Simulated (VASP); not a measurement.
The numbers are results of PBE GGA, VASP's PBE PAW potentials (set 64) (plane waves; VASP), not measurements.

Input for VASP

File KPOINTS:
```
kpoints
0
gamma
  1 1 1
```

INCAR:
```
! general
SYSTEM     = SbSi62
PREC       = Normal
ENCUT      = 400
LREAL      = Auto
LASPH      = .TRUE.
ISYM       = 0
NELECT     = 252.0

! electronic loop
EDIFF      = 1E-6
NELM       = 100
NELMIN     = 4
ALGO       = Fast
LMAXMIX    = 4

! smearing
ISMEAR     = 0
SIGMA      = 0.05

! functional
GGA        = PE

! spin
ISPIN      = 2
MAGMOM     = 63*0.0317
NUPDOWN    = 2

! output
LWAVE      = .TRUE.
LCHARG     = .FALSE.
LORBIT     = 11

! other
LHYPERFINE = .TRUE.
```

POSCAR:
```
SbSi62
10.9370750
  0.9999999726   0.0000000000   0.0000000000
  0.0000000000   0.9999999726   0.0000000000
  0.0000000000   0.0000000000   0.9999999726
Si Sb
62 1
Direct
  0.4993122857   0.9999033606   0.9997640082
  0.6246577906   0.1265987263   0.1264457456
  0.7489602304   0.2510921557   0.0011344436
  0.8731069267   0.3757339395   0.1265958237
  0.7489799747   0.0012441729   0.2509294656
  0.8731898026   0.1267438263   0.3754083957
  0.9994712709   0.0003690795   0.0001617343
  0.1231335207   0.1261744131   0.1258825407
  0.2490513854   0.2494085518   0.0006637361
  0.3739773583   0.3770242634   0.1252120124
  0.4996610736   0.5004693736   0.0000483461
  0.6231455170   0.6263847140   0.1249765758
  0.7504668373   0.7507303482   0.0004594829
  0.8741268730   0.8764127609   0.1257132534
  0.2490304927   0.0009757271   0.2492385467
  0.3738795501   0.1253495476   0.3769818513
  0.4929215707   0.2471614750   0.2471483815
  0.7515207243   0.5065066118   0.2476571995
  0.8745532466   0.6260066107   0.3763896845
  0.4995461712   0.0000822660   0.5003399605
  0.6231208683   0.1249695777   0.6262018972
  0.7515123244   0.2475695422   0.5062819343
  0.8743846196   0.3764565090   0.6258208261
  0.7504241426   0.0004765317   0.7505617059
  0.8739869635   0.1258603971   0.8762791725
  0.9997830546   0.5003601265   0.9997391834
  0.1231084354   0.6259415803   0.1245071677
  0.2493763293   0.7503872288   0.0001422863
  0.3738690206   0.8767723996   0.1246262818
  0.9983640863   0.2513725189   0.2511595026
  0.1241588891   0.3754181686   0.3752891285
  0.2472807853   0.5006848317   0.2489613124
  0.3731391961   0.6269232123   0.3686493560
  0.4992924550   0.7526632553   0.2489784719
  0.6246058167   0.8757726469   0.3752677613
  0.9997425570   0.9999029922   0.5001667422
  0.1230441367   0.1245986744   0.6258572964
  0.2471900898   0.2491285744   0.5006028938
  0.3731815570   0.3687711909   0.6267796991
  0.6310636272   0.6269768857   0.6268705301
  0.7508405307   0.7523635138   0.5003506869
  0.8753088711   0.8764766485   0.6257922743
  0.2493865825   0.0001755630   0.7502651230
  0.3738510696   0.1246907500   0.8765854739
  0.4993235161   0.2490365270   0.7525786008
  0.6246368842   0.3753799535   0.8756938846
  0.7508631264   0.5004920429   0.7523408560
  0.8753221703   0.6259656558   0.8764157558
  0.9992436192   0.7507773074   0.2493905952
  0.1256423897   0.8745695542   0.3748530963
  0.9992104006   0.5000457364   0.4999923422
  0.1241720144   0.6249723975   0.6248497234
  0.2508071822   0.7487435962   0.5012849740
  0.3745596954   0.8753202560   0.6250888749
  0.9990489395   0.2494657705   0.7506847111
  0.1255928586   0.3751409181   0.8743179008
  0.2509012213   0.5014817967   0.7486535979
  0.3745802957   0.6251900801   0.8753402891
  0.4982993737   0.7489363413   0.7489160941
  0.6251078188   0.8744477701   0.8743621731
  0.9997823567   0.7503650075   0.7502808243
  0.1246894470   0.8753168452   0.8751834026
  0.5304290791   0.4693291997   0.4692794080
```

POTCAR, in this order: Si Sb (PBE.64 set). Program: vasp_gam. Read from the step before: WAVECAR.

Output of the run:

### OSZICAR
```
       N       E                     dE             d eps       ncg     rms          rms(c)
DAV:   1    -0.337185867629E+03   -0.33719E+03   -0.61944E-05   840   0.164E-02    0.176E-02
RMM:   2    -0.337185853765E+03    0.13864E-04   -0.43000E-05   696   0.918E-03    0.812E-03
RMM:   3    -0.337185856189E+03   -0.24240E-05   -0.99357E-06   580   0.557E-03    0.527E-03
RMM:   4    -0.337185856225E+03   -0.36205E-07   -0.29703E-06   515   0.265E-03
   1 F= -.33718586E+03 E0= -.33717216E+03  d E =-.273912E-01  mag=     2.0000
```

OUTCAR:
```
------------------------ aborting loop because EDIFF is reached ----------------------------------------
  FORCE on cell =-STRESS in cart. coord.  units (eV):
  Direction    XX          YY          ZZ          XY          YZ          ZX
  --------------------------------------------------------------------------------------
  Total       -4.1677215     -3.8747221     -3.9032968      1.7496739     -2.3500992      1.6463600
  in kB       -5.1039420     -4.7451244     -4.7801181      2.1427138     -2.8780163      2.0161918
  external PRESSURE =      -4.8763949 kB  Pullay stress =       0.0000000 kB
  volume of cell :     1308.29
      direct lattice vectors                 reciprocal lattice vectors
    10.937074700  0.000000000  0.000000000     0.091432127  0.000000000  0.000000000
     0.000000000 10.937074700  0.000000000     0.000000000  0.091432127  0.000000000
     0.000000000  0.000000000 10.937074700     0.000000000  0.000000000  0.091432127
 POSITION                                       TOTAL-FORCE (eV/Angst)
 -----------------------------------------------------------------------------------
      5.46102     10.93602     10.93449         0.004142      0.001038      0.007069
      6.83193      1.38462      1.38295         0.003286      0.003663      0.007406
      8.19143      2.74621      0.01241        -0.008041      0.011318      0.003893
      9.54924      4.10943      1.38459        -0.003532     -0.005528      0.009130
      8.19165      0.01361      2.74443        -0.008330     -0.003235      0.007068
      9.55014      1.38621      4.10587        -0.010139      0.006639     -0.001815
     10.93129      0.00404      0.00177         0.002163     -0.003093     -0.000049
      1.34672      1.37998      1.37679         0.001802      0.002814      0.005966
      2.72389      2.72780      0.00726         0.001419      0.000665      0.001497
      4.09022      4.12354      1.36945        -0.006232      0.000191     -0.005110
      5.46483      5.47367      0.00053        -0.005174     -0.002374      0.004493
      6.81539      6.85082      1.36688        -0.002604      0.006139     -0.007117
      8.20791      8.21079      0.00503        -0.000073     -0.002649      0.000421
      9.56039      9.58539      1.37494        -0.007499     -0.000920      0.007770
      2.72367      0.01067      2.72594         0.003837     -0.001629     -0.004641
      4.08915      1.37096      4.12308        -0.004548     -0.004034     -0.000250
      5.39112      2.70322      2.70308        -0.002548      0.001202     -0.001207
      8.21944      5.53970      2.70865         0.003258      0.001866      0.003277
      9.56505      6.84668      4.11660         0.001533      0.005696      0.002072
      5.46357      0.00090      5.47226        -0.005435      0.001799     -0.002672
      6.81512      1.36680      6.84882        -0.007817      0.000027      0.006311
      8.21935      2.70769      5.53724         0.001343      0.006149      0.008747
      9.56321      4.11733      6.84465         0.002230      0.003549      0.005739
      8.20744      0.00521      8.20895         0.000715     -0.001580     -0.004657
      9.55886      1.37654      9.58393        -0.007145      0.001975      0.000331
     10.93470      5.47248     10.93422        -0.004333     -0.008470      0.006440
      1.34645      6.84597      1.36174         0.003814      0.002443     -0.001684
      2.72745      8.20704      0.00156         0.002803      0.003264     -0.004944
      4.08903      9.58933      1.36305        -0.002071     -0.003274     -0.003240
     10.91918      2.74928      2.74695         0.004266      0.004915     -0.004288
      1.35794      4.10598      4.10457        -0.000069      0.004471     -0.000221
      2.70453      5.47603      2.72291         0.000021      0.001842      0.003188
      4.08105      6.85671      4.03195         0.001464     -0.006037      0.005265
      5.46080      8.23193      2.72310        -0.003956      0.004851      0.001818
      6.83136      9.57839      4.10433        -0.004500      0.004685      0.000472
     10.93426     10.93601      5.47036        -0.003926     -0.002948     -0.002756
      1.34574      1.36275      6.84505         0.003966      0.000679      0.003351
      2.70354      2.72474      5.47513         0.002233     -0.000244      0.006428
      4.08151      4.03328      6.85514        -0.000307      0.004053      0.001217
      6.90199      6.85729      6.85613        -0.004436     -0.005683     -0.001744
      8.21200      8.22866      5.47237        -0.001674      0.003546      0.006299
      9.57332      9.58609      6.84434         0.004887      0.001009      0.001538
      2.72756      0.00192      8.20571         0.002482     -0.004944     -0.002169
      4.08884      1.36375      9.58728         0.002811     -0.001640     -0.000911
      5.46114      2.72373      8.23101        -0.003482      0.004358     -0.001256
      6.83170      4.10556      9.57753        -0.010108      0.003686     -0.002564
      8.21225      5.47392      8.22841        -0.004519      0.002358     -0.005794
      9.57346      6.84623      9.58542         0.000478      0.003938     -0.001291
     10.92880      8.21131      2.72760        -0.005031      0.002637     -0.006467
      1.37416      9.56523      4.09980        -0.002380     -0.005001     -0.002384
     10.92844      5.46904      5.46845         0.001812      0.003959      0.004718
      1.35808      6.83537      6.83403         0.008467     -0.000259     -0.000348
      2.74310      8.18906      5.48259         0.009453     -0.004379     -0.008459
      4.09659      9.57344      6.83664         0.006561     -0.009596     -0.002397
     10.92667      2.72843      8.21029         0.008326     -0.000467     -0.003582
      1.37362      4.10294      9.56248        -0.001457     -0.011570     -0.003590
      2.74413      5.48474      8.18808         0.007443     -0.014136     -0.009676
      4.09681      6.83775      9.57366         0.006058     -0.000589     -0.008449
      5.44994      8.19117      8.19095         0.010629     -0.003649     -0.007606
      6.83685      9.56390      9.56296         0.006448     -0.001008     -0.001742
     10.93469      8.20680      8.20588         0.005054      0.001152     -0.002476
      1.36374      9.57341      9.57195         0.002094     -0.004341     -0.001517
      5.80134      5.13309      5.13254         0.004066      0.000699     -0.002850
 -----------------------------------------------------------------------------------
    total drift:                               -0.034343      0.042522      0.053635
  FREE ENERGIE OF THE ION-ELECTRON SYSTEM (eV)
  ---------------------------------------------------
  free  energy   TOTEN  =      -337.1858562254 eV

  energy  without entropy=     -337.1584650206  energy(sigma->0) =     -337.17216062

 total charge

# of ion       s       p       d       tot
------------------------------------------
    1        0.743   0.930   0.000   1.674
    2        0.740   0.933   0.000   1.673
    3        0.738   0.944   0.000   1.682
    4        0.739   0.933   0.000   1.672
    5        0.738   0.944   0.000   1.682
    6        0.739   0.933   0.000   1.673
    7        0.739   0.939   0.000   1.678
    8        0.738   0.942   0.000   1.680
    9        0.744   0.930   0.000   1.674
   10        0.740   0.938   0.000   1.678
   11        0.738   0.945   0.000   1.683
   12        0.740   0.940   0.000   1.679
   13        0.743   0.932   0.000   1.675
   14        0.738   0.942   0.000   1.680
   15        0.744   0.931   0.000   1.674
   16        0.740   0.938   0.000   1.678
   17        0.776   0.865   0.000   1.641
   18        0.776   0.867   0.000   1.643
   19        0.740   0.938   0.000   1.678
   20        0.738   0.945   0.000   1.683
   21        0.740   0.940   0.000   1.679
...
```
(Selected blocks of OUTCAR.)

File OUTCAR:
```
 val. band max:        6.0906954686   @ k =   0.0000   0.0000   0.0000

 cond. band min:       6.0288195531   @ k =   0.0000   0.0000   0.0000


 Fermi energy:         6.0992739434

 spin component 1

 k-point     1 :       0.0000    0.0000    0.0000
  band No.  band energies     occupation
      1      -6.2255      1.00000
      2      -5.2218      1.00000
      3      -5.1926      1.00000
      4      -5.1895      1.00000
      5      -5.1728      1.00000
      6      -5.1724      1.00000
      7      -5.0607      1.00000
      8      -4.3983      1.00000
      9      -4.2584      1.00000
     10      -4.2568      1.00000
     11      -4.2479      1.00000
     12      -4.2383      1.00000
     13      -4.2371      1.00000
     14      -4.2294      1.00000
     15      -4.2259      1.00000
     16      -4.2247      1.00000
     17      -4.2147      1.00000
     18      -4.2103      1.00000
     19      -4.0620      1.00000
     20      -3.9897      1.00000
     21      -3.9582      1.00000
     22      -3.9556      1.00000
     23      -3.5822      1.00000
     24      -2.3590      1.00000
     25      -2.1779      1.00000
     26      -2.1762      1.00000
     27      -2.1508      1.00000
     28      -2.1491      1.00000
     29      -2.1291      1.00000
     30      -2.0881      1.00000
     31      -2.0321      1.00000
     32      -2.0275      1.00000
     33      -2.0251      1.00000
     34      -2.0235      1.00000
     35      -2.0128      1.00000
     36      -2.0117      1.00000
     37      -1.9930      1.00000
     38      -1.9924      1.00000
     39      -1.9426      1.00000
     40      -1.9366      1.00000
     41      -1.4824      1.00000
     42      -1.2988      1.00000
     43      -1.2418      1.00000
     44      -1.2377      1.00000
     45      -0.7604      1.00000
     46       0.0587      1.00000
     47       0.1247      1.00000
     48       0.1253      1.00000
     49       0.1254      1.00000
...
```

The cell is charged, with a uniform compensating background.  The supercell is sampled at Γ alone, which is coarse: total energies, pressure and levels can be off, energies of defects by several tenths of an eV. Unless said otherwise, spin-orbit coupling is left out, though it shifts the bands of the heavy elements here.

The cell is a supercell with a defect, built from Si (diamond): Sb_Si-vac_Si, charge +1. Its spin is held at a triplet (NUPDOWN = 2), which need not be the ground state: the energy, forces and levels belong to this imposed state. The smearing spreads the last spin-up electron over two nearly degenerate levels, at 6.09 and 6.11 eV.
